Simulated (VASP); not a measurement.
VASP 6.6.1 run: CaTiO3

INCAR

```
ENCUT = 520
NSW = 0
LASPH = .TRUE.
LCHARG = .FALSE.
SIGMA = 0.02
NBANDS = 28
LWAVE = .FALSE.
EDIFF = 1E-7
NELM = 120
ALGO = Normal
IBRION = -1
METAGGA = MBJ
PREC = Accurate
ISIF = 2
ISMEAR = -1
LREAL = .TRUE.
```

KPOINTS

```
KPOINTS created by Atomic Simulation Environment
0
Gamma
6 6 6
0 0 0
```

POSCAR

```
Ca Ti O
 1.0000000000000000
     3.8520182937000000    0.0000000000000000    0.0000000000000000
     0.0000000000000000    3.8520182937000000    0.0000000000000000
     0.0000000000000000    0.0000000000000000    3.6979375619999999
 Ca  Ti  O
   1   1   3
Cartesian
  0.0000000000000000  0.0000000000000000  0.0000000000000000
  1.9260091468500000  1.9260091468500000  1.8489687810000000
  1.9260091468500000  1.9260091468500000  0.0000000000000000
  1.9260091468500000  0.0000000000000000  1.8489687810000000
  0.0000000000000000  1.9260091468500000  1.8489687810000000
```

The recommended PBE PAW datasets give the neutral cell 40 valence electrons.

Command

```
mpirun -np 1 vasp_std
```

Task: Predict the outcome of this run.

Result: It converged. Results: gap between bands v and c on the k mesh 2.97 eV; least direct gap on the k mesh 3.47 eV. Band v is the last that the valence electrons fill when counted band by band, and c is the next.

OSZICAR

```
N       E                     dE             d eps       ncg     rms          rms(c)
DAV:   1     0.639809464809E+03    0.63981E+03   -0.20776E+04  2240   0.161E+03
DAV:   2     0.154314100701E+03   -0.48550E+03   -0.46786E+03  2568   0.475E+02
DAV:   3     0.101682083407E+03   -0.52632E+02   -0.52255E+02  3204   0.152E+02
DAV:   4     0.987778855117E+02   -0.29042E+01   -0.28955E+01  3464   0.311E+01
DAV:   5     0.987070619047E+02   -0.70824E-01   -0.70801E-01  3192   0.464E+00    0.292E+01
DAV:   6     0.107911717157E+03    0.92047E+01   -0.97007E+01  3316   0.120E+02    0.106E+01
DAV:   7     0.105317768438E+03   -0.25939E+01   -0.39293E+01  2784   0.463E+01    0.995E+00
DAV:   8     0.109308970795E+03    0.39912E+01   -0.12476E+01  3032   0.245E+01    0.405E+00
DAV:   9     0.109949962617E+03    0.64099E+00   -0.36218E+00  2688   0.124E+01    0.212E+00
DAV:  10     0.111171056907E+03    0.12211E+01   -0.85354E-01  3116   0.805E+00    0.139E+00
...
DAV:  32     0.112170031397E+03    0.10502E-03   -0.49564E-09  1400   0.725E-04    0.382E-04
DAV:  33     0.112170024910E+03   -0.64869E-05   -0.13883E-09  1388   0.317E-04    0.379E-04
DAV:  34     0.112170012779E+03   -0.12131E-04   -0.43532E-10  1376   0.159E-04    0.305E-04
DAV:  35     0.112170039302E+03    0.26523E-04   -0.13316E-09  1340   0.377E-04    0.151E-04
DAV:  36     0.112170039498E+03    0.19669E-06   -0.45535E-10  1324   0.156E-04    0.135E-04
DAV:  37     0.112170039819E+03    0.32120E-06   -0.21001E-10  1308   0.129E-04    0.794E-05
DAV:  38     0.112170029936E+03   -0.98838E-05   -0.12217E-10  1300   0.658E-05    0.796E-05
DAV:  39     0.112170034499E+03    0.45629E-05   -0.19156E-10  1288   0.140E-04    0.236E-05
DAV:  40     0.112170034438E+03   -0.60880E-07   -0.91905E-11  1288   0.618E-05
   1 F= 0.11217003E+03 E0= 0.11217003E+03  d E =-.109330E-11
```

Standard output (part)

```
POSCAR found type information on POSCAR CaTiO
 POSCAR found :  3 types and       5 ions
|     You have a (more or less) 'small supercell' and for smaller cells       |
|     it is recommended to use the reciprocal-space projection scheme!        |
|     The real-space optimization is not efficient for small cells and it     |
|     is also less accurate ...                                               |
|     Therefore, set LREAL=.FALSE. in the INCAR file.                         |
|     The real-space projection scheme for the treatment of the non-local     |
|     real-space optimization of all non-local projectors! BE WARNED that     |
|     a calculation using the real-space projection scheme together with      |
|     non-local projectors which were not real-space optimized (according     |
|     to the plane-wave cutoff used in this calculation) might give more      |
|     or less inaccurate results. I hope you know what you are doing.         |
 LDA part: xc-table for (None), standard interpolation
 POSCAR, INCAR and KPOINTS ok, starting setup
 WAVECAR not read
 entering main loop
```

The MBJ potential has no energy functional, so only its levels carry meaning.

On sound settings PBE gives a gap of 1.91 eV on its mesh and a pressure of 14.1 GPa for the intended cell.

Cost: the VASP run behind this (5 atoms in its input) needed 3.5 min of wall time on one MPI rank of Intel Xeon Platinum 8488C. The host was shared with other jobs, which can slow a run.
